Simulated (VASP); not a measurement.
```
CELL_PARAMETERS angstrom
      5.19086     0.00000     0.00000
     -2.59543     4.49542     0.00000
      0.00000     0.00000     2.90742
ATOMIC_POSITIONS crystal
  Ta 0.33333 0.66667 0.50000
  Ta 0.66667 0.33333 0.50000
  Ta 0.00000 0.00000 0.00000
  N  0.39336 0.00000 0.00000
  N  0.60664 0.60664 0.00000
  N  0.00000 0.39336 0.00000
```

Method: PBE GGA with D3 dispersion (Becke-Johnson damping), VASP's PBE PAW potentials (set 64) (plane waves; VASP 6.6.1). Numerical set-up: 520 eV cut-off, Gaussian smearing of 0.050 eV, potentials Ta_pv N.

Problem. Give the energies of bands 14 to 27 at the high-symmetry points, in eV from the Fermi level.

Solution. 
```csv
band,Γ,M,K,A,L,H
14,-6.63,-8.03,-8.34,-7.95,-7.87,-8.21
15,-6.63,-7.86,-8.26,-7.95,-7.71,-7.37
16,-6.55,-5.89,-5.80,-7.30,-7.68,-7.37
17,-5.83,-5.72,-5.16,-7.30,-7.00,-7.03
18,-5.83,-5.28,-5.16,-5.44,-6.35,-6.89
19,-5.08,-4.77,-5.07,-4.55,-5.51,-6.64
20,-5.08,-4.67,-5.07,-4.55,-4.78,-4.09
21,-4.33,-3.96,-4.09,-4.39,-4.08,-4.09
22,-3.40,-3.94,-3.78,-2.94,-3.32,-2.62
23,-1.97,-2.90,-2.64,-2.94,-2.03,-2.62
24,-0.98,-2.68,-2.64,1.87,-1.01,-1.78
25,-0.98,1.16,1.18,1.87,0.46,2.46
26,0.54,1.77,1.65,1.93,1.33,2.47
27,0.54,1.87,1.65,2.16,3.21,2.52
```

It has no gap at this level: it comes out as a metal or semimetal.

The structure comes from a measured TaN entry (P-62m) of the Crystallography Open Database, whose conditions weren't checked. It was relaxed first.
